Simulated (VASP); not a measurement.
# CrO2: structure and properties in VASP, part 3 of 13

Aim: relax CrO2, then compute properties on the relaxed cell. The start is a cell from a database of measured crystal structures.

VASP 6.6.1, plane waves and PAW; the level of theory is named at each step.

So far, gap on the k-mesh (eV): step 3 (magnetic order: antiferromagnetic within the cell) 0.234.

## 4. Magnetic order: antiferromagnetic, q = (0, 0, 1/2)

Level of this step: PBEsol, DFT+U (Cr d 4 eV), spin-polarised from an antiferromagnetic start; plane waves and PAW (Cr_pv, O) (VASP).

System of this step: CrO2. It takes space group P4_2/mnm (No. 136, tetragonal). The conventional cell has a = 4.421 Å, b = 4.421 Å, c = 2.917 Å, α = 90.00°, β = 90.00°, γ = 90.00°. Nearest to Cr lie 6 O at 1.88 to 1.92 Å. Nearest to O lie 3 Cr at 1.88 to 1.92 Å. Farther neighbours and most contacts between anions are not listed.

Next, a pattern with opposite moments, which needs a doubled cell; q is given in the reciprocal vectors of the primitive cell.

File INCAR:

```
SYSTEM = CrO2
PREC = Accurate
ENCUT = 520
EDIFF = 1E-06
NELM = 100
ISMEAR = 0
SIGMA = 0.05
LREAL = .FALSE.
ALGO = Normal
GGA = PS
NBANDS = 66
ISPIN = 2
MAGMOM = 3 -3 3 -3 0 0 0 0 0 0 0 0
LDAU = .TRUE.
LDAUTYPE = 2
LDAUL = 2 -1
LDAUU = 4 0
LDAUJ = 0 0
LDAUPRINT = 1
LASPH = .TRUE.
LMAXMIX = 4
LORBIT = 11
LWAVE = .FALSE.
LCHARG = .FALSE.
KPAR = 8
ISIF = 2
```

File POSCAR:

```
CrO2
1.0
    4.4210000000      0.0000000000      0.0000000000
    0.0000000000      4.4210000000      0.0000000000
    0.0000000000      0.0000000000      5.8340000000
Cr O
4 8
Direct
    0.0000000000      0.0000000000      0.0000000000
    0.0000000000      0.0000000000      0.5000000000
    0.5000000000      0.5000000000      0.2500000000
    0.5000000000      0.5000000000      0.7500000000
    0.3010000000      0.3010000000      0.0000000000
    0.3010000000      0.3010000000      0.5000000000
    0.1990000000      0.8010000000      0.2500000000
    0.1990000000      0.8010000000      0.7500000000
    0.6990000000      0.6990000000      0.0000000000
    0.6990000000      0.6990000000      0.5000000000
    0.8010000000      0.1990000000      0.2500000000
    0.8010000000      0.1990000000      0.7500000000
```

File KPOINTS:

```
Automatic mesh
0
Gamma
5 5 4
0 0 0
```

The projector-augmented-wave data sets are Cr_pv and O (PBE family, release 64).

The run is started by

```sh
mpirun -np 8 vasp_std
```

What it wrote:

```text
[banner, memory and clock lines left out]
running    8 mpi-ranks, on    1 nodes
 distrk:  each k-point on    1 cores,    8 groups
 distr:  one band on    1 cores,    1 groups

 POSCAR found type information on POSCAR CrO
 POSCAR found :  2 types and      12 ions
 [... a notice as in an earlier step ...]

 [... a notice as in an earlier step ...]

 LDA part: xc-table for (Slater+PW92), standard interpolation
 POSCAR, INCAR and KPOINTS ok, starting setup
 FFT: planning ... GRIDC
 FFT: planning ... GRID_SOFT
 FFT: planning ... GRID
 WAVECAR not read
 entering main loop
       N       E                     dE             d eps       ncg     rms          rms(c)
DAV:   1     0.133491352786E+04    0.13349E+04   -0.50705E+04  4752   0.165E+03
DAV:   2     0.337649018991E+02   -0.13011E+04   -0.11878E+04  5016   0.513E+02
DAV:   3    -0.114854683276E+03   -0.14862E+03   -0.14285E+03  5196   0.184E+02
DAV:   4    -0.119791083112E+03   -0.49364E+01   -0.48873E+01  5238   0.323E+01
DAV:   5    -0.119906866698E+03   -0.11578E+00   -0.11566E+00  6600   0.460E+00    0.600E+01
DAV:   6    -0.101110533351E+03    0.18796E+02   -0.15215E+02  5680   0.926E+01    0.459E+01
DAV:   7    -0.944517761138E+02    0.66588E+01   -0.57254E+01  5084   0.814E+01    0.255E+01
DAV:   8    -0.927451492141E+02    0.17066E+01   -0.82940E+00  5008   0.187E+01    0.116E+01
DAV:   9    -0.921416587519E+02    0.60349E+00   -0.19797E+00  6790   0.155E+01    0.553E+00
DAV:  10    -0.922297401667E+02   -0.88081E-01   -0.67560E-01  5570   0.679E+00    0.274E+00
DAV:  11    -0.922532219563E+02   -0.23482E-01   -0.63515E-02  5770   0.153E+00    0.167E+00
DAV:  12    -0.922589561935E+02   -0.57342E-02   -0.10060E-02  5682   0.736E-01    0.700E-01
DAV:  13    -0.922616785505E+02   -0.27224E-02   -0.16973E-03  6070   0.327E-01    0.330E-01
DAV:  14    -0.922619772349E+02   -0.29868E-03   -0.67929E-04  5404   0.161E-01    0.198E-01
DAV:  15    -0.922623071805E+02   -0.32995E-03   -0.43275E-04  6040   0.142E-01    0.980E-02
DAV:  16    -0.922624124294E+02   -0.10525E-03   -0.18354E-04  5572   0.128E-01    0.465E-02
DAV:  17    -0.922624270815E+02   -0.14652E-04   -0.71330E-05  5858   0.597E-02    0.317E-02
DAV:  18    -0.922624264062E+02    0.67531E-06   -0.17083E-05  5298   0.234E-02    0.185E-02
DAV:  19    -0.922624252671E+02    0.11391E-05   -0.50948E-06  4666   0.200E-02    0.598E-03
DAV:  20    -0.922624253847E+02   -0.11756E-06   -0.76322E-07  2962   0.825E-03
   1 F= -.92262425E+02 E0= -.92262409E+02  d E =-.319431E-04  mag=     0.0000
```

Wall time 46 s (8 MPI ranks of AMD EPYC 9R45, shared host); peak memory 3 GiB; 4.8 min of CPU time.

OUTCAR, selected parts (step 4):

```text
  LATTYP: Found a simple tetragonal cell.
 ALAT       =     4.4210000000
 C/A-ratio  =     1.3196109477

 Found     18 irreducible k-points:

   k-points           NKPTS =     18   k-points in BZ     NKDIM =     18   number of bands    NBANDS=     66

   dimension x,y,z NGX =    36 NGY =   36 NGZ =   48
   dimension x,y,z NGXF=    72 NGYF=   72 NGZF=   96

   ENCUT  =  520.0 eV  38.22 Ry    6.18 a.u.   8.22  8.22 10.85*2*pi/ulx,y,z

   NELECT =      96.0000    total number of electrons

atom =   1  type =  1  l = 2

 onsite density matrix

spin component  1

  0.6121 -0.0000  0.2586 -0.0000  0.0000
 -0.0000  0.6710  0.0000  0.2704  0.0000
  0.2586  0.0000  0.7583  0.0000  0.0000
 -0.0000  0.2704  0.0000  0.6710  0.0000
  0.0000  0.0000  0.0000  0.0000  0.3279

spin component  2

  0.2661  0.0000 -0.1243  0.0000 -0.0000
  0.0000  0.2036 -0.0000 -0.1107 -0.0000
 -0.1243 -0.0000  0.1390 -0.0000 -0.0000
  0.0000 -0.1107 -0.0000  0.2036 -0.0000
 -0.0000 -0.0000 -0.0000 -0.0000  0.1388

 occupancies and eigenvectors

  o =  0.0630  v =  0.0000  0.0000  0.0000  0.0000  0.0000 -0.5219  0.0000 -0.8530  0.0000 -0.0000      0.0000  0.0000  0.0000  0.0000  0.0000  0.0000  0.0000  0.0000  0.0000  0.0000
  o =  0.0928  v =  0.0000  0.0000  0.0000  0.0000  0.0000 -0.0000 -0.7071 -0.0000 -0.7071  0.0000      0.0000  0.0000  0.0000  0.0000  0.0000  0.0000  0.0000  0.0000  0.0000  0.0000
  o =  0.1388  v =  0.0000  0.0000  0.0000  0.0000  0.0000 -0.0000  0.0000 -0.0000  0.0000  1.0000      0.0000  0.0000  0.0000  0.0000  0.0000  0.0000  0.0000  0.0000  0.0000  0.0000
  o =  0.3143  v =  0.0000  0.0000  0.0000  0.0000  0.0000  0.0000 -0.7071  0.0000  0.7071 -0.0000      0.0000  0.0000  0.0000  0.0000  0.0000  0.0000  0.0000  0.0000  0.0000  0.0000
  o =  0.3279  v = -0.0000 -0.0000  0.0000  0.0000 -1.0000  0.0000  0.0000  0.0000  0.0000  0.0000      0.0000  0.0000  0.0000  0.0000  0.0000  0.0000  0.0000  0.0000  0.0000  0.0000
  o =  0.3422  v =  0.0000  0.0000  0.0000  0.0000  0.0000 -0.8530 -0.0000  0.5219 -0.0000 -0.0000      0.0000  0.0000  0.0000  0.0000  0.0000  0.0000  0.0000  0.0000  0.0000  0.0000
  o =  0.4005  v =  0.0000 -0.7071  0.0000  0.7071  0.0000  0.0000  0.0000  0.0000  0.0000  0.0000      0.0000  0.0000  0.0000  0.0000  0.0000  0.0000  0.0000  0.0000  0.0000  0.0000
  o =  0.4164  v =  0.7975  0.0000 -0.6033  0.0000 -0.0000  0.0000  0.0000  0.0000  0.0000  0.0000      0.0000  0.0000  0.0000  0.0000  0.0000  0.0000  0.0000  0.0000  0.0000  0.0000
  o =  0.9414  v = -0.0000 -0.7071 -0.0000 -0.7071  0.0000  0.0000  0.0000  0.0000  0.0000  0.0000      0.0000  0.0000  0.0000  0.0000  0.0000  0.0000  0.0000  0.0000  0.0000  0.0000
  o =  0.9540  v =  0.6033 -0.0000  0.7975 -0.0000  0.0000  0.0000  0.0000  0.0000  0.0000  0.0000      0.0000  0.0000  0.0000  0.0000  0.0000  0.0000  0.0000  0.0000  0.0000  0.0000

atom =   2  type =  1  l = 2

 onsite density matrix

spin component  1

  0.2661  0.0000 -0.1243 -0.0000 -0.0000
  0.0000  0.2036 -0.0000 -0.1107 -0.0000
 -0.1243 -0.0000  0.1390 -0.0000 -0.0000
 -0.0000 -0.1107 -0.0000  0.2036 -0.0000
 -0.0000 -0.0000 -0.0000 -0.0000  0.1388

spin component  2

  0.6121 -0.0000  0.2586 -0.0000  0.0000
 -0.0000  0.6710  0.0000  0.2704  0.0000
  0.2586  0.0000  0.7583  0.0000 -0.0000
 -0.0000  0.2704  0.0000  0.6710  0.0000
  0.0000  0.0000 -0.0000  0.0000  0.3279

 occupancies and eigenvectors

  o =  0.0630  v = -0.5219 -0.0000 -0.8530 -0.0000 -0.0000  0.0000  0.0000  0.0000  0.0000  0.0000      0.0000  0.0000  0.0000  0.0000  0.0000  0.0000  0.0000  0.0000  0.0000  0.0000
  o =  0.0928  v =  0.0000 -0.7071  0.0000 -0.7071  0.0000  0.0000  0.0000  0.0000  0.0000  0.0000      0.0000  0.0000  0.0000  0.0000  0.0000  0.0000  0.0000  0.0000  0.0000  0.0000
  o =  0.1388  v = -0.0000  0.0000 -0.0000 -0.0000  1.0000  0.0000  0.0000  0.0000  0.0000  0.0000      0.0000  0.0000  0.0000  0.0000  0.0000  0.0000  0.0000  0.0000  0.0000  0.0000
  o =  0.3143  v =  0.0000  0.7071  0.0000 -0.7071 -0.0000  0.0000  0.0000  0.0000  0.0000  0.0000      0.0000  0.0000  0.0000  0.0000  0.0000  0.0000  0.0000  0.0000  0.0000  0.0000
  o =  0.3279  v =  0.0000  0.0000  0.0000  0.0000  0.0000  0.0000  0.0000 -0.0000  0.0000  1.0000      0.0000  0.0000  0.0000  0.0000  0.0000  0.0000  0.0000  0.0000  0.0000  0.0000
  o =  0.3422  v = -0.8530 -0.0000  0.5219  0.0000 -0.0000  0.0000  0.0000  0.0000  0.0000  0.0000      0.0000  0.0000  0.0000  0.0000  0.0000  0.0000  0.0000  0.0000  0.0000  0.0000
  o =  0.4005  v =  0.0000  0.0000  0.0000  0.0000  0.0000  0.0000 -0.7071  0.0000  0.7071  0.0000      0.0000  0.0000  0.0000  0.0000  0.0000  0.0000  0.0000  0.0000  0.0000  0.0000
  o =  0.4164  v =  0.0000  0.0000  0.0000  0.0000  0.0000 -0.7975  0.0000  0.6033 -0.0000  0.0000      0.0000  0.0000  0.0000  0.0000  0.0000  0.0000  0.0000  0.0000  0.0000  0.0000
  o =  0.9414  v =  0.0000  0.0000  0.0000  0.0000  0.0000  0.0000 -0.7071 -0.0000 -0.7071  0.0000      0.0000  0.0000  0.0000  0.0000  0.0000  0.0000  0.0000  0.0000  0.0000  0.0000
  o =  0.9540  v =  0.0000  0.0000  0.0000  0.0000  0.0000  0.6033  0.0000  0.7975 -0.0000  0.0000      0.0000  0.0000  0.0000  0.0000  0.0000  0.0000  0.0000  0.0000  0.0000  0.0000

atom =   3  type =  1  l = 2

 onsite density matrix

spin component  1

  0.6121 -0.0000 -0.2586  0.0000  0.0000
[...]
o =  0.3422  v = -0.8530 -0.0000 -0.5219 -0.0000 -0.0000  0.0000  0.0000  0.0000  0.0000  0.0000      0.0000  0.0000  0.0000  0.0000  0.0000  0.0000  0.0000  0.0000  0.0000  0.0000
  o =  0.4005  v =  0.0000  0.0000  0.0000  0.0000  0.0000  0.0000 -0.7071 -0.0000 -0.7071  0.0000      0.0000  0.0000  0.0000  0.0000  0.0000  0.0000  0.0000  0.0000  0.0000  0.0000
  o =  0.4164  v =  0.0000  0.0000  0.0000  0.0000  0.0000  0.7975 -0.0000  0.6033 -0.0000 -0.0000      0.0000  0.0000  0.0000  0.0000  0.0000  0.0000  0.0000  0.0000  0.0000  0.0000
  o =  0.9414  v =  0.0000  0.0000  0.0000  0.0000  0.0000  0.0000  0.7071 -0.0000 -0.7071 -0.0000      0.0000  0.0000  0.0000  0.0000  0.0000  0.0000  0.0000  0.0000  0.0000  0.0000
  o =  0.9540  v =  0.0000  0.0000  0.0000  0.0000  0.0000 -0.6033 -0.0000  0.7975 -0.0000 -0.0000      0.0000  0.0000  0.0000  0.0000  0.0000  0.0000  0.0000  0.0000  0.0000  0.0000

 E-fermi :   5.0705

 spin component 1
 k-point     1 :       0.0000    0.0000    0.0000
  band No.  band energies     occupation
    ...
     44       4.2871      1.00000
     45       4.2871      1.00000
     46       4.4613      1.00000
     47       4.4613      1.00000
     48       4.9700      0.99775
     49       5.2640      0.00000
     50       6.3206      0.00000
     51       7.0923      0.00000
     52       7.5758      0.00000
     53       7.7413      0.00000
    ...

 k-point     2 :       0.2000    0.0000    0.0000
  band No.  band energies     occupation
    ...
     44       3.7675      1.00000
     45       4.1755      1.00000
     46       4.3200      1.00000
     47       4.5595      1.00000
     48       4.8016      1.00000
     49       5.5381      0.00000
     50       6.2180      0.00000
     51       7.4530      0.00000
     52       7.5450      0.00000
     53       7.7523      0.00000
    ...

 k-point     3 :       0.4000    0.0000    0.0000
  band No.  band energies     occupation
    ...
     44       3.5417      1.00000
     45       4.0294      1.00000
     46       4.1817      1.00000
     47       4.3433      1.00000
     48       4.3621      1.00000
     49       5.8204      0.00000
     50       6.0259      0.00000
     51       7.5401      0.00000
     52       7.5465      0.00000
     53       7.7663      0.00000
    ...

 k-point     4 :       0.2000    0.2000    0.0000
  band No.  band energies     occupation
    ...
     44       3.6545      1.00000
     45       3.8199      1.00000
     46       4.0813      1.00000
     47       4.6132      1.00000
     48       4.6942      1.00000
     49       5.7547      0.00000
     50       6.1659      0.00000
     51       7.4803      0.00000
     52       7.6057      0.00000
     53       7.6440      0.00000
    ...

  Total        0.4001584      0.4001584      3.5043993      0.0000000      0.0000000      0.0000000
  in kB        5.6225725      5.6225725     49.2398494      0.0000000      0.0000000      0.0000000
  external PRESSURE =      20.1616648 kB  Pullay stress =       0.0000000 kB

  energy-cutoff  :      520.00
  volume of cell :      114.03
      direct lattice vectors                 reciprocal lattice vectors
     4.421000000  0.000000000  0.000000000     0.226193169  0.000000000  0.000000000
     0.000000000  4.421000000  0.000000000     0.000000000  0.226193169  0.000000000
     0.000000000  0.000000000  5.834000000     0.000000000  0.000000000  0.171408982

 POSITION                                       TOTAL-FORCE (eV/Angst)
 -----------------------------------------------------------------------------------
      0.00000      0.00000      0.00000        -0.000000     -0.000000      0.303656
      0.00000      0.00000      2.91700        -0.000000     -0.000000      0.303656
      2.21050      2.21050      1.45850        -0.000000     -0.000000     -0.303656
      2.21050      2.21050      4.37550        -0.000000     -0.000000     -0.303656
      1.33072      1.33072      0.00000        -0.284201     -0.284201     -0.034171
      1.33072      1.33072      2.91700        -0.284201     -0.284201     -0.034171
      0.87978      3.54122      1.45850         0.284201     -0.284201      0.034171
      0.87978      3.54122      4.37550         0.284201     -0.284201      0.034171
      3.09028      3.09028      0.00000         0.284201      0.284201     -0.034171
      3.09028      3.09028      2.91700         0.284201      0.284201     -0.034171
      3.54122      0.87978      1.45850        -0.284201      0.284201      0.034171
      3.54122      0.87978      4.37550        -0.284201      0.284201      0.034171
 -----------------------------------------------------------------------------------
    total drift:                               -0.000000     -0.000000     -0.000000

  FREE ENERGIE OF THE ION-ELECTRON SYSTEM (eV)
  ---------------------------------------------------
  free  energy   TOTEN  =       -92.2624253847 eV

  energy  without entropy=      -92.2623934415  energy(sigma->0) =      -92.26240941

 total charge
# of ion       s       p       d       tot
------------------------------------------
    1        0.375   6.487   3.954  10.816
    2        0.375   6.487   3.954  10.816
    3        0.375   6.487   3.954  10.816
    4        0.375   6.487   3.954  10.816
    5        1.564   3.468   0.000   5.033
    6        1.564   3.468   0.000   5.033
    7        1.564   3.468   0.000   5.033
    8        1.564   3.468   0.000   5.033
    9        1.564   3.468   0.000   5.033
   10        1.564   3.468   0.000   5.033
   11        1.564   3.468   0.000   5.033
   12        1.564   3.468   0.000   5.033
--------------------------------------------------
tot         14.016  53.696  15.815  83.527

 magnetization (x)
# of ion       s       p       d       tot
------------------------------------------
    1        0.008   0.023   2.086   2.117
    2       -0.008  -0.023  -2.086  -2.117
    3        0.008   0.023   2.086   2.117
    4       -0.008  -0.023  -2.086  -2.117
    5       -0.002  -0.066   0.000  -0.069
    6        0.002   0.066   0.000   0.069
    7       -0.002  -0.066   0.000  -0.069
    8        0.002   0.066   0.000   0.069
    9       -0.002  -0.066   0.000  -0.069
   10        0.002   0.066   0.000   0.069
   11       -0.002  -0.066   0.000  -0.069
   12        0.002   0.066   0.000   0.069
--------------------------------------------------
tot          0.000   0.000   0.000   0.000

[... 2 parts as in an earlier step ...]

[... 6 further parts left out ...]
```

At this level the cell is under a pressure of 2.0 GPa, so at these settings it is away from equilibrium.

Numbers from this step:

| Quantity | Value |
| --- | --- |
| SCF cycles | 20 |
| electrons | 96 |
| bands | 66 |
| irreducible k-points | 18 |
| symmetry operations | 8 |
| free energy (TOTEN) | -92.2624 eV |
| Fermi energy | 5.071 eV |
| pressure | 2.016 GPa |
| conduction bottom at k | 0, 0, 0.5 |
| least direct gap at k | 0, 0, 0.5 |
| gap on the k-mesh | 0.1985 eV |
| least direct gap on the k-mesh | 0.1985 eV |

Spin moment in the PAW sphere by atom:

```tsv
atom	spin moment in the PAW sphere (μB)
Cr1	2.12
Cr2	-2.12
Cr3	2.12
Cr4	-2.12
O5	-0.07
O6	0.07
O7	-0.07
O8	0.07
O9	-0.07
O10	0.07
O11	-0.07
O12	0.07
```

Force by atom:

```tsv
atom	x (eV/Å)	y (eV/Å)	z (eV/Å)	size
Cr1	0.000	0.000	0.304	0.304
Cr2	0.000	0.000	0.304	0.304
Cr3	0.000	0.000	-0.304	0.304
Cr4	0.000	0.000	-0.304	0.304
O5	-0.284	-0.284	-0.034	0.403
O6	-0.284	-0.284	-0.034	0.403
O7	0.284	-0.284	0.034	0.403
O8	0.284	-0.284	0.034	0.403
O9	0.284	0.284	-0.034	0.403
O10	0.284	0.284	-0.034	0.403
O11	-0.284	0.284	0.034	0.403
O12	-0.284	0.284	0.034	0.403
```

The energy lies +45.4 meV an atom from the first pattern. The run ends antiferromagnetic with a largest moment of 2.12 μB, and the mesh shows a gap of 0.20 eV.

[end of part 3 of 13]

[Lines on the potential files, build, host, timing and source positions are cut from VASP's logs without a mark.]

[Logs are printed without paths, hosts, clocks, repeated set-up lines and the standing remarks that a program may print on its own settings, such as how far it seeks lower states.]

[Hosts, paths, dates, database ids (printed as entryN), source tags and the programs' standing remarks are cut or masked in the printed files.]

[A measured line is paired with the nearest computed mode of its activity, which favours agreement.]

[In band tables of VASP the shares of atoms and orbitals are scaled to a sum of 1 inside the atoms' spheres.]
